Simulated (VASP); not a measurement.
# NbTe2 (P6/mmm) in VASP: notebook

Runs on NbTe2. Level: PBEsol. Tasks: relaxation of cell and atoms.

Program: VASP 6.6.1. These are calculated values, not measurements. Logs are shortened: lines on timing, memory, paths and dates and some standing lists are left out, and cuts for length are marked.

## Step 1: The cell of the first run

It takes space group P6/mmm (No. 191, hexagonal). Conventional cell: a = 4.200 Å, b = 4.200 Å, c = 4.620 Å, α = 90.00°, β = 90.00°, γ = 120.00°. Within 4.4 Å of Nb (site symmetry 6/mmm) lie 12 Te at 3.35 Å and 6 Nb at 4.20 Å. Within 3.2 Å of Te (site symmetry -6m2) lie 3 Te at 2.42 Å.

## Step 2: Relaxation of cell and atoms, PBEsol

INCAR

```
SYSTEM = NbTe2
PREC = Accurate
ENCUT = 600
EDIFF = 1E-7
ISMEAR = 0
SIGMA = 0.05
LREAL = .FALSE.
LASPH = .TRUE.
NELM = 60
ALGO = Normal
ISIF = 3
LWAVE = .FALSE.
LCHARG = .FALSE.
GGA = PS
IBRION = 2
NSW = 50
EDIFFG = -0.03
```

KPOINTS

```
Automatic mesh
0
G
  6 6 5
  0 0 0
```

POSCAR

```
NbTe2
1.0
    4.2000000000      0.0000000000      0.0000000000
   -2.1000000000      3.6373066959      0.0000000000
    0.0000000000      0.0000000000      4.6200000000
Nb Te
1 2
Direct
    0.0000000000      0.0000000000      0.0000000000
    0.3333333333      0.6666666667      0.5000000000
    0.6666666667      0.3333333333      0.5000000000
```

Potentials or basis: VASP PAW PBE potentials, release 64 (Nb_sv, Te).

On the command line:

```bash
cat potpaw_PBE.64/Nb_sv/POTCAR potpaw_PBE.64/Te/POTCAR > POTCAR
mpirun -np 1 vasp_std > vasp.out
```

OUTCAR:

```text
SYSTEM = NbTe2
   PREC = Accurate
   ENCUT = 600
   EDIFF = 1E-7
   ISMEAR = 0
   LREAL = .FALSE.
   LASPH = .TRUE.
   NELM = 60
   ISIF = 3
   GGA = PS
   IBRION = 2
   NSW = 50
   EDIFFG = -0.03

 ion  position               nearest neighbor table
   1  0.000  0.000  0.000-   2 3.35   3 3.35   2 3.35   3 3.35   3 3.35   3 3.35   2 3.35   2 3.35
                             3 3.35   3 3.35   2 3.35   2 3.35
   2  0.333  0.667  0.500-   3 2.42   3 2.42   3 2.42   1 3.35   1 3.35   1 3.35   1 3.35   1 3.35
                             1 3.35
   3  0.667  0.333  0.500-   2 2.42   2 2.42   2 2.42   1 3.35   1 3.35   1 3.35   1 3.35   1 3.35
                             1 3.35

  LATTYP: Found a hexagonal cell.
 ALAT       =     4.2000000000
 C/A-ratio  =     1.1000000000

  Lattice vectors:

 A1 = (   4.2000000000,   0.0000000000,   0.0000000000)
 A2 = (  -2.1000000000,   3.6373066959,   0.0000000000)
 A3 = (   0.0000000000,   0.0000000000,   4.6200000000)

Analysis of symmetry for initial positions (statically):
=====================================================================
 Subroutine PRICEL returns:
 Original cell was already a primitive cell.

 Routine SETGRP: Setting up the symmetry group for a
 hexagonal supercell.

 Subroutine GETGRP returns: Found 24 space group operations
 (whereof 24 operations were pure point group operations)
 out of a pool of 24 trial point group operations.

The static configuration has the point symmetry D_6h.

Analysis of symmetry for dynamics (positions and initial velocities):
=====================================================================
 Subroutine PRICEL returns:
 Original cell was already a primitive cell.

 Routine SETGRP: Setting up the symmetry group for a
 hexagonal supercell.

 Subroutine GETGRP returns: Found 24 space group operations
 (whereof 24 operations were pure point group operations)
 out of a pool of 24 trial point group operations.

The dynamic configuration has the point symmetry D_6h.

 Subroutine INISYM returns: Found 24 space group operations
 (whereof 24 operations are pure point group operations),
 and found     1 'primitive' translations

----------------------------------------------------------------------------------------

                                     Primitive cell

  volume of cell :      70.5783

  direct lattice vectors                    reciprocal lattice vectors
     4.200000000  0.000000000  0.000000000     0.238095238  0.137464350  0.000000000
    -2.100000000  3.637306696  0.000000000     0.000000000  0.274928700  0.000000000
     0.000000000  0.000000000  4.620000000     0.000000000  0.000000000  0.216450216

  length of vectors
     4.200000000  4.200000000  4.620000000     0.274928700  0.274928700  0.216450216

  position of ions in fractional coordinates (direct lattice)
     0.000000000  0.000000000  0.000000000
     0.333333333  0.666666667  0.500000000
     0.666666667  0.333333333  0.500000000

  ion indices of the primitive-cell ions
   primitive index   ion index
                 1           1
                 2           2
                 3           3

----------------------------------------------------------------------------------------

 KPOINTS: Automatic mesh

Automatic generation of k-mesh.
 Grid dimensions read from file:
 generate k-points for:    6    6    5

 Generating k-lattice:

  Cartesian coordinates                     Fractional coordinates (reciprocal lattice)
     0.039682540  0.022910725  0.000000000     0.166666667  0.000000000  0.000000000
     0.000000000  0.045821450  0.000000000     0.000000000  0.166666667  0.000000000
     0.000000000  0.000000000  0.043290043     0.000000000  0.000000000  0.200000000

  Length of vectors
     0.045821450  0.045821450  0.043290043

  Shift w.r.t. Gamma in fractional coordinates (k-lattice)
     0.000000000  0.000000000  0.000000000

 Subroutine IBZKPT returns following result:
 ===========================================

 Found     21 irreducible k-points:

 Following reciprocal coordinates:
            Coordinates               Weight
  0.000000  0.000000  0.000000      1.000000
  0.166667  0.000000  0.000000      6.000000
  0.333333  0.000000  0.000000      6.000000
  0.500000  0.000000  0.000000      3.000000
  0.166667  0.166667  0.000000      6.000000
  0.333333  0.166667  0.000000     12.000000
[... 13 lines left out ...]
  0.333333  0.166667  0.400000     24.000000
  0.333333  0.333333  0.400000      4.000000
   k-points           NKPTS =     21   k-points in BZ     NKDIM =     21   number of bands    NBANDS=     16
   number of dos      NEDOS =    301   number of ions     NIONS =      3
   total plane-waves  NPLWV =  51840
   dimension x,y,z NGX =    36 NGY =   36 NGZ =   40
   dimension x,y,z NGXF=    72 NGYF=   72 NGZF=   80
   ions per type =               1   2
   NGX,Y,Z   is equivalent  to a cutoff of  14.25, 14.25, 14.39 a.u.
   NGXF,Y,Z  is equivalent  to a cutoff of  28.50, 28.50, 28.79 a.u.
 SYSTEM =  NbTe2
   PREC   = accura    normal or accurate (medium, high low for compatibility)
   ISTART =      0    job   : 0-new  1-cont  2-samecut
   ICHARG =      2    charge: 1-file 2-atom 10-const
   ISPIN  =      1    spin polarized calculation?
   LNONCOLLINEAR =      F non collinear calculations
   LSORBIT =      F    spin-orbit coupling
   LASPH  =      T    aspherical Exc in radial PAW
   ENCUT  =  600.0 eV  44.10 Ry    6.64 a.u.   8.39  8.39  9.23*2*pi/ulx,y,z
   NELM   =     60;   NELMIN=  2; NELMDL= -5     # of ELM steps
   EDIFF  = 0.1E-06   stopping-criterion for ELM
   LREAL  =      F    real-space projection
   EDIFFG = -.3E-01   stopping-criterion for IOM
   NSW    =     50    number of steps for IOM
   IBRION =      2    ionic relax: 0-MD 1-quasi-New 2-CG
   NFREE  =      1    steps in history (QN), initial steepest desc. (CG)
   ISIF   =      3    stress and relaxation
   ISYM   =      2    0-nonsym 1-usesym 2-fastsym
   POTIM  = 0.5000    time-step for ionic-motion
   TEBEG  =    0.0;   TEEND  =   0.0 temperature during run
   PSTRESS=    0.0 pullay stress
   NELECT =      25.0000    total number of electrons
   NUPDOWN=      -1.0000    fix difference up-down
   EMIN   =  10.00;   EMAX   =-10.00  energy-range for DOS
   EFERMI =   0.00;   METHOD = LEGACY
   ISMEAR =     0;   SIGMA  =   0.05  broadening in eV -4-tet -1-fermi 0-gaus
   EFERMI_NEDOS =   21; number of points for ismear=-14 and -15
   IALGO  =     38    algorithm
   IMIX   =      4    mixing-type and parameters
     AMIX     =   0.40;   BMIX     =  1.00
     AMIX_MAG =   1.60;   BMIX_MAG =  1.00
  volume/ion in A,a.u.               =      23.53       158.76
  Fermi-wavevector in a.u.,A,eV,Ry     =   1.158327  2.188920 18.255222  1.341721
  Thomas-Fermi vector in A             =   2.294930
   LORBIT       =      0    0 simple, 1 ext, 2 COOP (PROOUT), +10 PAW based schemes
   GGA     = PS    functional components
   LHFCALC =     F    Hartree Fock is set to
   AEXX    =    0.0000 exact exchange contribution
   IVDW    =     0    specifies the selected vdW correction
   LEPSILON=     F    determine dielectric tensor
   LRPA    =     F    only Hartree local field effects (RPA)
 conjugate gradient relaxation of ions
 non-spin polarized calculation
 Gauss-broadening in eV      SIGMA  =   0.05
  energy-cutoff  :      600.00
  volume of cell :       70.58
 maximum number of plane-waves:      2389
 NGX is ok and might be reduce to    36
   NGX = 17   NGY = 17   NGZ = 19

--------------------------------------- Ionic step        1  -------------------------------------------

 number of electron      25.0000001 magnetization

 Free energy of the ion-electron system (eV)
  ---------------------------------------------------
  ext. energy  EPLUGINS =         0.00000000
  ---------------------------------------------------
  free energy    TOTEN  =        -9.28095081 eV

  energy without entropy =       -9.27148476  energy(sigma->0) =       -9.27621779

------------------------ aborting loop because EDIFF is reached ----------------------------------------

  FORCE on cell =-STRESS in cart. coord.  units (eV):
  Direction    XX          YY          ZZ          XY          YZ          ZX
  --------------------------------------------------------------------------------------
  -------------------------------------------------------------------------------------
  Total       22.8856194     22.8856194     -5.1075963      0.0000000      0.0000000      0.0000000
  in kB      519.5197547    519.5197547   -115.9460491      0.0000000      0.0000000      0.0000000
  external PRESSURE =     307.6978201 kB  Pullay stress =       0.0000000 kB
[... 1298 lines left out ...]
  band No.  band energies     occupation
      1     -45.7566      2.00000
      2     -21.8994      2.00000
      3     -21.8994      2.00000
      4     -21.8324      2.00000
      5      -1.5835      2.00000
      6      -1.5835      2.00000
[... 8 lines left out ...]
     15      11.0509      0.00000
     16      11.0509      0.00000

[... ionic steps 4 to 12 ...]

--------------------------------------- Ionic step       13  -------------------------------------------

 number of electron      25.0000000 magnetization

------------------------ aborting loop because EDIFF is reached ----------------------------------------

  FORCE on cell =-STRESS in cart. coord.  units (eV):
  Direction    XX          YY          ZZ          XY          YZ          ZX
  --------------------------------------------------------------------------------------
  -------------------------------------------------------------------------------------
  Total        0.0391306      0.0391306     -0.2487994      0.0000000     -0.0000000      0.0000000
  in kB        0.8942109      0.8942109     -5.6855563      0.0000000     -0.0000000      0.0000000
  external PRESSURE =      -1.2990448 kB  Pullay stress =       0.0000000 kB
[... 59 lines left out ...]
  energy  without entropy=      -15.9375850076  energy(sigma->0) =      -15.93824273

--------------------------------------- Ionic step       15  -------------------------------------------

 number of electron      25.0000001 magnetization

 Free energy of the ion-electron system (eV)
  ---------------------------------------------------
  ext. energy  EPLUGINS =         0.00000000
  ---------------------------------------------------
  free energy    TOTEN  =       -15.93925160 eV

  energy without entropy =      -15.93788634  energy(sigma->0) =      -15.93856897

 E-fermi :  10.3680     XC(G=0): -11.1440

 val. band max:       10.3609119295   @ k =   0.5000   0.0000   0.4000
 cond. band min:      10.4081541158   @ k =   0.5000   0.0000   0.0000
 fundamental gap:      0.0472421863
 Fermi energy:        10.3680236241

 k-point     1 :       0.0000    0.0000    0.0000
  band No.  band energies     occupation
      1     -45.1822      2.00000
      2     -21.3389      2.00000
      3     -21.3389      2.00000
      4     -20.7525      2.00000
      5      -4.7006      2.00000
      6      -0.6346      2.00000
[... 418 lines left out ...]
  FREE ENERGIE OF THE ION-ELECTRON SYSTEM (eV)
  ---------------------------------------------------
  free  energy   TOTEN  =       -15.9392516004 eV

  energy  without entropy=      -15.9378863447  energy(sigma->0) =      -15.93856897

 reached required accuracy - stopping structural energy minimisation
```

It took 14 min on 1 thread of Intel Xeon 8259CL, shared host; peak memory 0.26 GiB.

What came out:

* Free energy: -15.9393 eV
* Relaxed volume: 23.33 Å³/atom
* Relaxed cell: a = 5.167 Å, b = 5.167 Å, c = 3.027 Å, α = 90.00°, β = 90.00°, γ = 120.00°
* Space group after relaxing (to 0.1 Å): P6/mmm (No. 191)
* Pressure after relaxing: 0.1 GPa
* Band gap on the k mesh: zero (an odd number of electrons rules out a gap without spin polarisation)

Final structure:
```
CELL_PARAMETERS angstrom
5.16711 0.00000 0.00000
-2.58356 4.47485 0.00000
0.00000 0.00000 3.02716
ATOMIC_POSITIONS crystal
Nb 0.00000 0.00000 0.00000
Te 0.33333 0.66667 0.50000
Te 0.66667 0.33333 0.50000
```

Levels at points of the mesh, in eV from the Fermi level:
| k point | band 8 | band 9 | band 10 | band 11 | band 12 | band 13 | band 14 | band 15 | band 16 |
| --- | --- | --- | --- | --- | --- | --- | --- | --- | --- |
| (0.00, 0.00, 0.00) | -6.48 | -2.75 | -2.75 | -2.49 | 1.39 | 1.39 | 1.42 | 1.53 | 1.53 |
| (0.50, 0.00, 0.00) | -5.96 | -2.21 | -1.92 | -1.10 | 0.04 | 0.59 | 1.50 | 2.73 | 3.25 |

Caveat: a cell axis changed by over 15 % at a fixed basis, so the end point is rough; the PAW data sets were made with another functional, which shifts forces and pressure a little; spin-orbit coupling is left out, which moves the levels of the heavy elements.

(Continued in part 2 of 2.)
